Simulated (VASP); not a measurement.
# PbSe2 in VASP: single point with LDA

Aim: the single point of PbSe2 with LDA.

Everything below comes from runs of VASP 6.6.1. Logs are shortened: lines on timing, memory, paths and dates and some standing lists are left out, and cuts for length are marked.

## 1. The cell of the first run

The cell holds a sheet with vacuum, 9 atoms: a = 6.477 Å, b = 6.477 Å, c = 30.460 Å, α = 90.00°, β = 90.00°, γ = 60.00°.

## 2. Single point, LDA

File INCAR:

```
ALGO = Normal
DIPOL = 0.5 0.5 0.328
EDIFF = 1E-6
ENCUT = 520
GGA = CA
IDIPOL = 3
ISIF = 2
ISMEAR = 1
LASPH = True
LCHARG = False
LDIPOL = True
LREAL = False
LWAVE = False
NBANDS = 49
NELM = 80
PREC = Accurate
SIGMA = 0.15
```

File KPOINTS:

```
k-points
0
Gamma
  6 6 1
```

File POSCAR:

```
PbSe2
1.0
    5.6092647702      3.2385105250      0.0000000000
    0.0000000000      6.4770210501      0.0000000000
    0.0000000000      0.0000000000     30.4600000000
Pb Se
3 6
Direct
    0.0000000000      0.3333333333      0.3048876275
    0.3333333333      0.6666666667      0.3282994091
    0.6666666667      1.0000000000      0.3517111906
    0.1798600487      1.0440864283      0.3869317882
    0.7107530950      0.4427201896      0.3869317882
    1.1093868563      0.5131933821      0.3869317882
    0.4868066179      0.8906131437      0.2696670299
    0.5572798104      0.2892469050      0.2696670299
    0.9559135717      0.8201399513      0.2696670299
```

Potentials or basis: VASP PAW LDA potentials, release 64 (Pb_d, Se).

Launch:

```sh
$ cat potpaw_LDA.64/Pb_d/POTCAR potpaw_LDA.64/Se/POTCAR > POTCAR
$ mpirun -np 1 vasp_std > vasp.out
```

OUTCAR:

```text
EDIFF = 1E-6
   ENCUT = 520
   GGA = CA
   ISIF = 2
   ISMEAR = 1
   LASPH = True
   LREAL = False
   NELM = 80
   PREC = Accurate

 ion  position               nearest neighbor table
   1  0.000  0.333  0.305-   5 2.99   4 2.99   6 2.99   8 3.21   7 3.21   9 3.21   2 3.81   2 3.81
                             2 3.81   3 4.00   3 4.00   3 4.00
   2  0.333  0.667  0.328-   6 2.78   4 2.78   5 2.78   9 2.78   7 2.78   8 2.78   3 3.81   3 3.81
                             3 3.81   1 3.81   1 3.81   1 3.81
   3  0.667  0.000  0.352-   9 2.99   8 2.99   7 2.99   5 3.21   6 3.21   4 3.21   2 3.81   2 3.81
                             2 3.81   1 4.00   1 4.00   1 4.00
   4  0.180  0.044  0.387-   2 2.78   1 2.99   3 3.21
   5  0.711  0.443  0.387-   2 2.78   1 2.99   3 3.21
   6  0.109  0.513  0.387-   2 2.78   1 2.99   3 3.21
   7  0.487  0.891  0.270-   2 2.78   3 2.99   1 3.21
   8  0.557  0.289  0.270-   2 2.78   3 2.99   1 3.21
   9  0.956  0.820  0.270-   2 2.78   3 2.99   1 3.21

  LATTYP: Found a hexagonal cell.
 ALAT       =     6.4770210501
 C/A-ratio  =     4.7027792197

  Lattice vectors:

 A1 = (   0.0000000000,  -6.4770210501,   0.0000000000)
 A2 = (   5.6092647702,   3.2385105250,   0.0000000000)
 A3 = (   0.0000000000,   0.0000000000,  30.4600000000)

Analysis of symmetry for initial positions (statically):
=====================================================================
 Subroutine PRICEL returns:
 Original cell was already a primitive cell.

 Routine SETGRP: Setting up the symmetry group for a
 hexagonal supercell.

 Subroutine GETGRP returns: Found  6 space group operations
 (whereof  1 operations were pure point group operations)
 out of a pool of 24 trial point group operations.

The static configuration has the point symmetry C_1 .
 The point group associated with its full space group is D_3 .

Analysis of symmetry for dynamics (positions and initial velocities):
=====================================================================
 Subroutine PRICEL returns:
 Original cell was already a primitive cell.

 Routine SETGRP: Setting up the symmetry group for a
 hexagonal supercell.

 Subroutine GETGRP returns: Found  6 space group operations
 (whereof  1 operations were pure point group operations)
 out of a pool of 24 trial point group operations.

The dynamic configuration has the point symmetry C_1 .
 The point group associated with its full space group is D_3 .

 Subroutine INISYM returns: Found  6 space group operations
 (whereof  1 operations are pure point group operations),
 and found     1 'primitive' translations

[... 106 lines left out ...]
   EFERMI_NEDOS =   21; number of points for ismear=-14 and -15
   IALGO  =     38    algorithm
   IMIX   =      4    mixing-type and parameters
     AMIX     =   0.40;   BMIX     =  1.00
     AMIX_MAG =   1.60;   BMIX_MAG =  1.00
  volume/ion in A,a.u.               =     122.96       829.78
  Fermi-wavevector in a.u.,A,eV,Ry     =   0.676243  1.277914  6.222003  0.457304
  Thomas-Fermi vector in A             =   1.753498
   LORBIT       =      0    0 simple, 1 ext, 2 COOP (PROOUT), +10 PAW based schemes
   GGA     = CA    functional components
   LHFCALC =     F    Hartree Fock is set to
   AEXX    =    0.0000 exact exchange contribution
   IVDW    =     0    specifies the selected vdW correction
   LEPSILON=     F    determine dielectric tensor
   LRPA    =     F    only Hartree local field effects (RPA)
 non-spin polarized calculation
 Methfessel and Paxton  Order N= 1 SIGMA  =   0.15
  energy-cutoff  :      520.00
  volume of cell :     1106.65
 maximum number of plane-waves:     29856
   NGX = 25   NGY = 25   NGZ =113

 dipolmoment           0.000000      0.000000     -0.000005 electrons x Angstroem

 number of electron      77.9999991 magnetization

 dipolmoment           0.000000      0.000000      0.000005 electrons x Angstroem

 Free energy of the ion-electron system (eV)
  ---------------------------------------------------
  ext. energy  EPLUGINS =         0.00000000
  ---------------------------------------------------
  free energy    TOTEN  =       -36.47591344 eV

  energy without entropy =      -36.46863258  energy(sigma->0) =      -36.47348649

 E-fermi :  -3.2060     XC(G=0):  -2.4901

 val. band max:       -3.2324826274   @ k =   0.5000   0.1667   0.0000
 cond. band min:      -3.0122420003   @ k =   0.3333   0.1667   0.0000
 fundamental gap:      0.2202406271
 Fermi energy:        -3.2059738527

 k-point     1 :       0.0000    0.0000    0.0000
  band No.  band energies     occupation
      1     -20.2701      2.00000
      2     -20.2701      2.00000
      3     -20.2448      2.00000
      4     -20.2436      2.00000
      5     -20.2436      2.00000
      6     -20.2127      2.00000
[... 353 lines left out ...]
     48      -0.1716      0.00000
     49       1.0874      0.00000

------------------------ aborting loop because EDIFF is reached ----------------------------------------

 vacuum level on the upper side and lower side of the slab       (xc-potential included)        -0.005        -0.005

  FORCE on cell =-STRESS in cart. coord.  units (eV):
  Direction    XX          YY          ZZ          XY          YZ          ZX
  --------------------------------------------------------------------------------------
  -------------------------------------------------------------------------------------
  Total        0.1850938      0.1850938      0.1187748     -0.0000000     -0.0000000     -0.0000000
  in kB        0.2679732      0.2679732      0.1719586     -0.0000000     -0.0000000     -0.0000000
  external PRESSURE =       0.2359683 kB  Pullay stress =       0.0000000 kB

 VOLUME and BASIS-vectors are now :
 -----------------------------------------------------------------------------
  energy-cutoff  :      520.00
  volume of cell :     1106.65
      direct lattice vectors                 reciprocal lattice vectors
     5.609264770  3.238510525  0.000000000     0.178276484  0.000000000  0.000000000
     0.000000000  6.477021050  0.000000000    -0.089138242  0.154391964  0.000000000
     0.000000000  0.000000000 30.460000000     0.000000000  0.000000000  0.032829941

 POSITION                                       TOTAL-FORCE (eV/Angst)
 -----------------------------------------------------------------------------------
      0.00000      2.15901      9.28688         0.000000      0.000000     -0.020339
      1.86975      5.39752     10.00000         0.000000      0.000000      0.000000
      3.73951      2.15901     10.71312         0.000000      0.000000      0.020339
      1.00888      0.86803     11.78594         0.006730     -0.010182      0.012956
      3.98680      5.16929     11.78594        -0.012183     -0.000737      0.012956
      0.61358      3.67821     11.78594         0.005453      0.010919      0.012956
      2.73063      7.34505      8.21406        -0.006730     -0.010182     -0.012956
      3.12593      3.67821      8.21406        -0.005453      0.010919     -0.012956
      5.36197      8.40780      8.21406         0.012183     -0.000737     -0.012956
 -----------------------------------------------------------------------------------
    total drift:                                0.000000     -0.000000      0.000081

  FREE ENERGIE OF THE ION-ELECTRON SYSTEM (eV)
  ---------------------------------------------------
  free  energy   TOTEN  =       -36.4759134377 eV

  energy  without entropy=      -36.4686325811  energy(sigma->0) =      -36.47348649

 vacuum level on the upper side and lower side of the slab         2.185         2.185
```

OSZICAR:

```text
N       E                     dE             d eps       ncg     rms          rms(c)
DAV:   1     0.734877403413E+03    0.73488E+03   -0.27589E+04   806   0.116E+03
DAV:   2     0.653427960185E+02   -0.66953E+03   -0.65641E+03   955   0.300E+02
DAV:   3    -0.320588693241E+02   -0.97402E+02   -0.96340E+02   868   0.143E+02
[... 15 lines left out ...]
DAV:  19    -0.364759070737E+02   -0.56469E-05   -0.12473E-07   472   0.218E-03    0.554E-04
DAV:  20    -0.364759103190E+02   -0.32453E-05   -0.99652E-08   475   0.184E-03    0.233E-04
DAV:  21    -0.364759114632E+02   -0.11441E-05   -0.93909E-10   416   0.146E-03    0.135E-04
DAV:  22    -0.364759130869E+02   -0.16238E-05   -0.22340E-08   453   0.114E-03    0.239E-04
DAV:  23    -0.364759134377E+02   -0.35077E-06    0.32270E-08   381   0.817E-04
   1 F= -.36475913E+02 E0= -.36473486E+02  d E =-.728086E-02
```

Wall time 10 min (1 thread of Intel Xeon 6975P-C (Granite Rapids), shared host); peak memory 0.87 GiB.

Results:

| Item | Value |
| --- | --- |
| Free energy | -36.4759 eV |
| Largest force | 0.020 eV/Å |
| Band gap on the k mesh | zero (band 39 reaches -2.89 eV, above the bottom of band 40 at -3.43 eV) |

Forces in eV/Å, atoms in the order of the input:
```
Pb   0.000  0.000 -0.020
Pb   0.000  0.000  0.000
Pb   0.000  0.000  0.020
Se   0.007 -0.010  0.013
Se  -0.012 -0.001  0.013
Se   0.005  0.011  0.013
Se  -0.007 -0.010 -0.013
Se  -0.005  0.011 -0.013
Se   0.012 -0.001 -0.013
```

Caveat: spin-orbit coupling is left out, which moves the levels of the heavy elements.
